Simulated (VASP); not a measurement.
OSZICAR of a VASP run on Lu (hcp):

OSZICAR:
```
       N       E                     dE             d eps       ncg     rms          rms(c)
DAV:   1    -0.390343142371E+04   -0.39034E+04   -0.83545E+03   185   0.131E+03
DAV:   2    -0.395112483906E+04   -0.47693E+02   -0.45159E+02   176   0.622E+02
DAV:   3    -0.395319552350E+04   -0.20707E+01   -0.20467E+01   192   0.584E+01
DAV:   4    -0.395325469619E+04   -0.59173E-01   -0.55681E-01   187   0.846E+00
DAV:   5    -0.106745676914E+02    0.39426E+04   -0.66437E+00   156   0.583E+01    0.207E+01
DAV:   6    -0.107301425362E+02   -0.55575E-01   -0.48477E-01   176   0.898E+00    0.121E+01
DAV:   7    -0.107079348039E+02    0.22208E-01   -0.27412E-02   171   0.412E+00    0.720E+00
DAV:   8    -0.107075329736E+02    0.40183E-03   -0.16731E-02   179   0.224E+00    0.429E+00
DAV:   9    -0.107188673483E+02   -0.11334E-01   -0.14431E-02   179   0.142E+00    0.255E+00
DAV:  10    -0.120283015376E+02   -0.13094E+01   -0.98341E+00   179   0.104E+00    0.655E+00
DAV:  11    -0.103734932885E+02    0.16548E+01   -0.11516E+02   179   0.747E+01    0.336E+00
DAV:  12    -0.107015351366E+02   -0.32804E+00   -0.39553E-01   158   0.597E+00    0.227E+00
DAV:  13    -0.107016475051E+02   -0.11237E-03   -0.13483E-02   187   0.145E+00    0.191E+00
DAV:  14    -0.124977665423E+02   -0.17961E+01   -0.16912E+01   179   0.951E-01    0.263E+00
DAV:  15    -0.105446214146E+02    0.19531E+01   -0.58392E+01   187   0.252E+01    0.196E+00
DAV:  16    -0.107027477537E+02   -0.15813E+00   -0.58583E-01   184   0.358E+00    0.104E+00
DAV:  17    -0.107193310657E+02   -0.16583E-01   -0.76530E-02   192   0.154E+00    0.179E+00
DAV:  18    -0.107216820315E+02   -0.23510E-02   -0.34264E-02   192   0.207E+00    0.171E+00
DAV:  19    -0.107197067090E+02    0.19753E-02   -0.13615E-02   184   0.181E+00    0.827E-01
DAV:  20    -0.107199283999E+02   -0.22169E-03   -0.84892E-03   168   0.727E-01    0.268E-01
DAV:  21    -0.107201020340E+02   -0.17363E-03   -0.56731E-03   168   0.887E-01    0.465E-01
DAV:  22    -0.107200077962E+02    0.94238E-04   -0.25780E-03   184   0.902E-01    0.301E-01
DAV:  23    -0.107201120287E+02   -0.10423E-03   -0.79131E-04   192   0.419E-01    0.782E-02
DAV:  24    -0.107201111890E+02    0.83962E-06   -0.31665E-04   168   0.287E-01    0.895E-02
DAV:  25    -0.107200861694E+02    0.25020E-04   -0.19132E-04   176   0.262E-01    0.548E-02
DAV:  26    -0.107201032264E+02   -0.17057E-04   -0.78207E-05   192   0.106E-01    0.164E-02
DAV:  27    -0.107201051679E+02   -0.19415E-05   -0.11651E-05   137   0.617E-02    0.269E-02
DAV:  28    -0.107201027313E+02    0.24366E-05   -0.17786E-05   160   0.688E-02    0.436E-03
DAV:  29    -0.107201051417E+02   -0.24104E-05   -0.75349E-06    97   0.224E-02    0.175E-02
DAV:  30    -0.107201051742E+02   -0.32532E-07   -0.25576E-06    97   0.416E-02
   1 F= -.10720105E+02 E0= -.10717199E+02  d E =-.871856E-02
```

Q: Which electronic solver shows in the log?

A: It is blocked Davidson (ALGO = Normal, or the opening steps of other solvers). The INCAR had ALGO = Normal.

Q: Can the final energy be trusted as converged?

A: Only in the electronic loop: it met its threshold, but a 2×2×2 k-mesh is too coarse for the energy of a metal. The run had EDIFF = 1E-6, NELM = 100 (HSE06 screened hybrid, plane waves, VASP's PBE PAW potentials (set 64)).

The compound is Lu in the hcp structure. The potential (Lu_3) keeps the 4f electrons in the core. The cell was not relaxed at this level. The k-mesh spacing is up to 1.02 per Å, 2π included.
